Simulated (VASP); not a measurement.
Computed with PBE GGA, VASP's PBE PAW potentials (set 64) (plane waves; VASP).

A VASP calculation is set up with these files.

INCAR:
```
ALGO=Normal
GGA=PE
PREC=Accurate
LASPH=.TRUE.
LCHARG=.FALSE.
LMAXMIX=6   # l cut-off of mixed one-centre charges
SIGMA=0.05
EDIFF=1E-6
ISIF=2   # forces and stress, cell fixed
SYSTEM=HgS
NELM=100
ENCUT=300
LREAL=.FALSE.   # projection in real space or not
ISMEAR=-1
LWAVE=.FALSE.
```

POSCAR:
```
HgS
1
    0.0000000000     2.9236350000     2.9236350000
    2.9236350000     0.0000000000     2.9236350000
    2.9236350000     2.9236350000     0.0000000000
Hg S
1 1
Direct
  0.0000000000   0.0000000000   0.0000000000
  0.2500000000   0.2500000000   0.2500000000
```

KPOINTS:
```
Automatic mesh
0
Gamma
13 13 13
0 0 0
```

POTCAR, in this order: Hg S (PBE.64 set). Program: vasp_std.

The resulting files:

### OSZICAR
```
       N       E                     dE             d eps       ncg     rms          rms(c)
DAV:   1     0.774770655975E+02    0.77477E+02   -0.67217E+03  2328   0.806E+02
DAV:   2    -0.222261168224E+01   -0.79700E+02   -0.76453E+02  2654   0.235E+02
DAV:   3    -0.492584885618E+01   -0.27032E+01   -0.26957E+01  2554   0.443E+01
DAV:   4    -0.494511760843E+01   -0.19269E-01   -0.19266E-01  2519   0.380E+00
DAV:   5    -0.494538687107E+01   -0.26926E-03   -0.26926E-03  2559   0.437E-01    0.113E+01
DAV:   6    -0.450518923578E+01    0.44020E+00   -0.91112E-01  3231   0.148E+01    0.848E+00
DAV:   7    -0.449545701404E+01    0.97322E-02   -0.19313E-01  2234   0.360E+00    0.371E+00
DAV:   8    -0.449313499212E+01    0.23220E-02   -0.22975E-02  2439   0.223E+00    0.321E-01
DAV:   9    -0.449278772691E+01    0.34727E-03   -0.33300E-03  2524   0.994E-01    0.120E-01
DAV:  10    -0.449279113086E+01   -0.34039E-05   -0.28215E-04  2379   0.238E-01    0.664E-02
DAV:  11    -0.449279728574E+01   -0.61549E-05   -0.27901E-05  2449   0.443E-02    0.668E-02
DAV:  12    -0.449280517540E+01   -0.78897E-05   -0.22762E-05  2264   0.422E-02    0.385E-02
DAV:  13    -0.449281643660E+01   -0.11261E-04   -0.25316E-05  2209   0.568E-02    0.557E-02
DAV:  14    -0.449281546685E+01    0.96976E-06   -0.22775E-06  2422   0.115E-02
   1 F= -.44928155E+01 E0= -.44927070E+01  d E =-.216850E-03
```

### OUTCAR
```
------------------------ aborting loop because EDIFF is reached ----------------------------------------
  FORCE on cell =-STRESS in cart. coord.  units (eV):
  Direction    XX          YY          ZZ          XY          YZ          ZX
  --------------------------------------------------------------------------------------
  Total        1.3190350      1.3190350      1.3190350      0.0000000      0.0000000      0.0000000
  in kB       42.2831616     42.2831616     42.2831616      0.0000000      0.0000000      0.0000000
  external PRESSURE =      42.2831616 kB  Pullay stress =       0.0000000 kB
  volume of cell :       49.98
      direct lattice vectors                 reciprocal lattice vectors
     0.000000000  2.923635000  2.923635000    -0.171019980  0.171019980  0.171019980
     2.923635000  0.000000000  2.923635000     0.171019980 -0.171019980  0.171019980
     2.923635000  2.923635000  0.000000000     0.171019980  0.171019980 -0.171019980
  FREE ENERGIE OF THE ION-ELECTRON SYSTEM (eV)
  ---------------------------------------------------
  free  energy   TOTEN  =        -4.4928154668 eV

  energy  without entropy=       -4.4925986164  energy(sigma->0) =       -4.49270704
```
(Selected blocks of OUTCAR.)

OUTCAR:
```
 val. band max:        2.1672537802   @ k =   0.0000   0.0000   0.0000

 cond. band min:       2.6292828076   @ k =   0.0769   0.0000   0.0000


 Fermi energy:         2.2847707984

 k-point     1 :       0.0000    0.0000    0.0000
  band No.  band energies     occupation
      1     -11.1446      2.00000
      2      -4.9489      2.00000
      3      -4.9489      2.00000
      4      -4.9489      2.00000
      5      -4.0281      2.00000
      6      -4.0281      2.00000
      7       1.7192      1.99998
      8       2.1673      1.82593
      9       2.1673      1.82593
     10       2.1673      1.82592
     11       8.1881      0.00000
     12       8.1881      0.00000
     13       8.1881      0.00000

 k-point     2 :       0.0769    0.0000    0.0000
  band No.  band energies     occupation
      1     -11.1148      2.00000
      2      -4.9397      2.00000
      3      -4.9334      2.00000
      4      -4.9334      2.00000
      5      -4.0291      2.00000
      6      -4.0291      2.00000
      7       1.1633      2.00000
      8       2.1069      1.94456
      9       2.1069      1.94456
     10       2.6293      0.00203
     11       7.9961      0.00000
     12       8.2743      0.00000
     13       8.2743      0.00000

 k-point     3 :       0.1538    0.0000    0.0000
  band No.  band energies     occupation
      1     -11.0314      2.00000
      2      -4.9036      2.00000
      3      -4.8933      2.00000
      4      -4.8933      2.00000
      5      -4.0303      2.00000
      6      -4.0303      2.00000
      7       0.3430      2.00000
      8       1.9432      1.99785
      9       1.9432      1.99785
     10       3.1493      0.00000
     11       7.7210      0.00000
     12       8.4887      0.00000
     13       8.4887      0.00000

 k-point     4 :       0.2308    0.0000    0.0000
  band No.  band energies     occupation
      1     -10.9114      2.00000
      2      -4.8411      2.00000
      3      -4.8411      2.00000
...
```

Unless said otherwise, spin-orbit coupling is left out, though it shifts the bands of the heavy elements here.

The structure comes from a computed database's HgS entry; how it stands against other phases isn't given here. The cell was not relaxed at this level.
